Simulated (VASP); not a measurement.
# GaFe (P6/mmm) in VASP: relaxation of cell and atoms with PBE

Aim: the relaxation of cell and atoms of GaFe with PBE.

All numbers are computed with VASP 6.6.1; they aren't measurements. Logs are shortened: lines on timing, memory, paths and dates and some standing lists are left out, and cuts for length are marked.

## (1) The cell of the first run

The structure is hexagonal, space group P6/mmm (No. 191). The conventional cell has a = 2.642 Å, b = 2.642 Å, c = 5.617 Å, α = 90.00°, β = 90.00°, γ = 120.00°. Ga (site symmetry 6/mmm) has 6 Ga at 2.64 Å and 2 Fe at 2.81 Å within 3.5 Å. Fe (site symmetry 6/mmm) has 6 Fe at 2.64 Å and 2 Ga at 2.81 Å within 3.5 Å.

The cell was generated, and may not be a known phase.

## (2) Relaxation of cell and atoms, PBE, collinear spin, ferromagnetic start

Contents of INCAR:

```
ALGO     = Normal         # electronic algorithm
EDIFF    = 1E-7           # SCF threshold, eV
EDIFFG   = -0.04          # ionic threshold
ENCUT    = 600            # plane-wave cutoff, eV
GGA      = PE             # functional
GGA_COMPAT= False        
IBRION   = 2              # ionic algorithm
ISIF     = 3              # what is computed and relaxed
ISMEAR   = 0              # smearing method
ISPIN    = 2              # spin polarisation
LASPH    = True           # aspherical terms in the spheres
LCHARG   = False          # write CHGCAR
LMAXMIX  = 4              # l up to which the mixer works
LORBIT   = 11             # projections on sites
LREAL    = False          # projectors in reciprocal space
LWAVE    = False          # write WAVECAR
MAGMOM   = 0 4            # initial moments
NELM     = 200            # most SCF steps
NELMIN   = 4            
NSW      = 90             # ionic steps
PREC     = Accurate       # precision mode
SIGMA    = 0.1            # smearing width, eV
```

Contents of KPOINTS:

```
k-points
0
Gamma
  6 6 4
```

Contents of POSCAR:

```
GaFe
1.0
    2.6420407500      0.0000000000      0.0000000000
   -1.3210203800      2.2880744100      0.0000000000
    0.0000000000      0.0000000000      5.6173612100
Ga Fe
1 1
Direct
    0.0000000000      0.0000000000      0.5000000000
    0.0000000000      0.0000000000      0.0000000000
```

Potentials or basis: VASP PAW PBE potentials, release 64 (Ga_d, Fe).

Run with:

```
cat potpaw_PBE.64/Ga_d/POTCAR potpaw_PBE.64/Fe/POTCAR > POTCAR
mpirun -np 1 vasp_std > vasp.out
```

OUTCAR:

```text
EDIFF = 1E-7
   EDIFFG = -0.04
   ENCUT = 600
   GGA = PE
   IBRION = 2
   ISIF = 3
   ISMEAR = 0
   ISPIN = 2
   LASPH = True
   LORBIT = 11
   LREAL = False
   NELM = 200
   NELMIN = 4
   NSW = 90
   PREC = Accurate

 ion  position               nearest neighbor table
   1  0.000  0.000  0.500-   2 2.81   2 2.81
   2  0.000  0.000  0.000-   1 2.81   1 2.81

  LATTYP: Found a hexagonal cell.
 ALAT       =     2.6420407500
 C/A-ratio  =     2.1261448030

  Lattice vectors:

 A1 = (   2.6420407500,   0.0000000000,   0.0000000000)
 A2 = (  -1.3210203800,   2.2880744100,   0.0000000000)
 A3 = (   0.0000000000,   0.0000000000,   5.6173612100)

Analysis of symmetry for initial positions (statically):
=====================================================================
 Subroutine PRICEL returns:
 Original cell was already a primitive cell.

 Routine SETGRP: Setting up the symmetry group for a
 hexagonal supercell.

 Subroutine GETGRP returns: Found 24 space group operations
 (whereof 24 operations were pure point group operations)
 out of a pool of 24 trial point group operations.

The static configuration has the point symmetry D_6h.

Analysis of symmetry for dynamics (positions and initial velocities):
=====================================================================
 Subroutine PRICEL returns:
 Original cell was already a primitive cell.

 Routine SETGRP: Setting up the symmetry group for a
 hexagonal supercell.

 Subroutine GETGRP returns: Found 24 space group operations
 (whereof 24 operations were pure point group operations)
 out of a pool of 24 trial point group operations.

The dynamic configuration has the point symmetry D_6h.

Analysis of structural, dynamic, and magnetic symmetry:
=====================================================================
 Subroutine PRICEL returns:
 Original cell was already a primitive cell.

 Routine SETGRP: Setting up the symmetry group for a
 hexagonal supercell.

 Subroutine GETGRP returns: Found 24 space group operations
 (whereof 24 operations were pure point group operations)
 out of a pool of 24 trial point group operations.

The overall configuration has the point symmetry D_6h.

 Subroutine INISYM returns: Found 24 space group operations
 (whereof 24 operations are pure point group operations),
 and found     1 'primitive' translations

----------------------------------------------------------------------------------------
[... 106 lines left out ...]
   IALGO  =     38    algorithm
   IMIX   =      4    mixing-type and parameters
     AMIX     =   0.40;   BMIX     =  1.00
     AMIX_MAG =   1.60;   BMIX_MAG =  1.00
  volume/ion in A,a.u.               =      16.98       114.58
  Fermi-wavevector in a.u.,A,eV,Ry     =   1.394764  2.635721 26.468303  1.945365
  Thomas-Fermi vector in A             =   2.518281
   LORBIT       =     11    0 simple, 1 ext, 2 COOP (PROOUT), +10 PAW based schemes
   GGA     = PE    functional components
   LHFCALC =     F    Hartree Fock is set to
   AEXX    =    0.0000 exact exchange contribution
   IVDW    =     0    specifies the selected vdW correction
   LEPSILON=     F    determine dielectric tensor
   LRPA    =     F    only Hartree local field effects (RPA)
 conjugate gradient relaxation of ions
 spin polarized calculation
 Gauss-broadening in eV      SIGMA  =   0.10
  energy-cutoff  :      600.00
  volume of cell :       33.96
 maximum number of plane-waves:      1147
 NGX is ok and might be reduce to    24
   NGX = 11   NGY = 11   NGZ = 23

--------------------------------------- Ionic step        1  -------------------------------------------

 number of electron      20.9999999 magnetization       2.6244751

 Free energy of the ion-electron system (eV)
  ---------------------------------------------------
  ext. energy  EPLUGINS =         0.00000000
  ---------------------------------------------------
  free energy    TOTEN  =        -9.91490103 eV

  energy without entropy =       -9.90316528  energy(sigma->0) =       -9.90903316

------------------------ aborting loop because EDIFF is reached ----------------------------------------

  FORCE on cell =-STRESS in cart. coord.  units (eV):
  Direction    XX          YY          ZZ          XY          YZ          ZX
  --------------------------------------------------------------------------------------
  -------------------------------------------------------------------------------------
  Total        0.0845904      0.0845904     -3.1181242     -0.0000000      0.0000000      0.0000000
  in kB        3.9910717      3.9910717   -147.1167029     -0.0000000      0.0000000      0.0000000
  external PRESSURE =     -46.3781865 kB  Pullay stress =       0.0000000 kB
[... 275 lines left out ...]
--------------------------------------- Ionic step        9  -------------------------------------------

 number of electron      21.0000004 magnetization       2.2824232

 Free energy of the ion-electron system (eV)
  ---------------------------------------------------
  ext. energy  EPLUGINS =         0.00000000
  ---------------------------------------------------
  free energy    TOTEN  =       -10.21111255 eV

  energy without entropy =      -10.20355671  energy(sigma->0) =      -10.20733463

 E-fermi :   5.7241     XC(G=0): -11.7760

 val. band max:        5.7120538558   @ k =   0.1667   0.1667   0.0000
 cond. band min:       5.7302964746   @ k =   0.5000  -0.0000   0.0000
 fundamental gap:      0.0182426188
 Fermi energy:         5.7241467442

 spin component 1

 k-point     1 :       0.0000    0.0000    0.0000
  band No.  band energies     occupation
      1      -9.6565      1.00000
      2      -9.5185      1.00000
      3      -9.5185      1.00000
      4      -9.1806      1.00000
      5      -9.1806      1.00000
      6      -5.3457      1.00000
[... 375 lines left out ...]
      2      -9.4044      1.00000
      3      -9.3843      1.00000
      4      -9.3843      1.00000
      5      -9.2624      1.00000
      6       2.4497      1.00000
[... 8 lines left out ...]
     15      10.4090      0.00000
     16      10.4090      0.00000
 Fermi energy:         5.7241467442

 spin component 2

 k-point     1 :       0.0000    0.0000    0.0000
  band No.  band energies     occupation
      1      -9.6727      1.00000
      2      -9.5313      1.00000
      3      -9.5313      1.00000
      4      -9.2062      1.00000
      5      -9.2062      1.00000
      6      -5.4289      1.00000
[... 417 lines left out ...]
  FREE ENERGIE OF THE ION-ELECTRON SYSTEM (eV)
  ---------------------------------------------------
  free  energy   TOTEN  =       -10.2111125454 eV

  energy  without entropy=      -10.2035567090  energy(sigma->0) =      -10.20733463

 reached required accuracy - stopping structural energy minimisation

 total charge

# of ion       s       p       d       tot
------------------------------------------
    1        1.002   0.713   9.992  11.707
    2        0.419   0.350   6.199   6.968
--------------------------------------------------
tot          1.421   1.064  16.191  18.676

 magnetization (x)

# of ion       s       p       d       tot
------------------------------------------
    1       -0.027  -0.046  -0.008  -0.080
    2        0.001  -0.035   2.463   2.429
--------------------------------------------------
tot         -0.025  -0.081   2.455   2.349
```

OSZICAR:

```text
N       E                     dE             d eps       ncg     rms          rms(c)
DAV:   1     0.108677129085E+03    0.10868E+03   -0.11358E+04  1360   0.231E+03
[... 113 lines left out ...]
DAV:   2    -0.102150769967E+02    0.10417E-02   -0.39967E-02  1472   0.264E+00    0.598E-01
DAV:   3    -0.102117202273E+02    0.33568E-02   -0.17333E-02  1584   0.149E+00    0.179E-01
DAV:   4    -0.102111771525E+02    0.54307E-03   -0.85971E-04  1672   0.376E-01    0.531E-02
DAV:   5    -0.102111215692E+02    0.55583E-04   -0.96887E-05  1752   0.105E-01    0.275E-02
DAV:   6    -0.102111131168E+02    0.84524E-05   -0.10449E-05  1744   0.460E-02    0.769E-03
DAV:   7    -0.102111124954E+02    0.62145E-06   -0.94961E-07  1664   0.123E-02    0.276E-03
DAV:   8    -0.102111125454E+02   -0.49999E-07   -0.21056E-07  1264   0.544E-03
   9 F= -.10211113E+02 E0= -.10207335E+02  d E =-.152971E-03  mag=     2.2825
```

CONTCAR:

```text
GaFe
   1.00000000000000
     2.6790296123840824   -0.0000000000815237    0.0000000000000000
    -1.3395148113326434    2.3201077046350913   -0.0000000000000000
     0.0000000000000000    0.0000000000000000    4.9107194709255548
  Ga              Fe
     1     1
Direct
     0.0000000000000000    1.0000000000000000    0.5000000000000000
     0.0000000000000000    0.0000000000000000    0.0000000000000000

  0.00000000E+00  0.00000000E+00  0.00000000E+00
  0.00000000E+00  0.00000000E+00  0.00000000E+00
```

Wall time 4.3 min (1 thread of Intel Xeon (Emerald Rapids), shared host); peak memory 0.21 GiB.

Results:

```
Free energy                                           : -10.2111 eV
Relaxed volume                                        : 15.26 Å³/atom
Relaxed cell                                          : a = 2.679 Å, b = 2.679 Å, c = 4.911 Å, α = 90.00°, β = 90.00°, γ = 120.00°
Space group after relaxing (to 0.1 Å)                 : P6/mmm (No. 191)
Energy gained by relaxing                             : 148.1 meV/atom
Ionic steps                                           : 9
Pressure after relaxing                               : -0.1 GPa
Net moment                                            : 2.28 μB per cell
Site moments                                          : Ga -0.08; Fe +2.43 μB
Valence electrons inside the program's atomic spheres : Ga 11.71; Fe 6.97
```

The path:
```
step  energy change (eV)  largest force (eV/Å)  pressure (GPa)  volume (Å³)
   1              0.0000                0.0000           -4.64        33.96
   2             -0.2182                0.0000           -2.11        31.53
   3              0.6994                0.0000           35.34        25.68
   4             -0.2641                0.0000           -0.79        30.83
   5             -0.2804                0.0000            3.87        29.30
   6             -0.2907                0.0000            1.90        29.88
   7             -0.2950                0.0000           -0.35        30.64
   8             -0.2961                0.0000            0.28        30.40
   9             -0.2962                0.0000           -0.10        30.52
```

Final structure:
```xyz
2
Lattice="2.6790 0.0000 0.0000 -1.3395 2.3201 0.0000 0.0000 0.0000 4.9107" Properties=species:S:1:pos:R:3 pbc="T T T"
Ga   -1.3395    2.3201    2.4554
Fe    0.0000    0.0000    0.0000
```

Caveat: the k points lie up to 0.45 Å⁻¹ apart in the final cell.
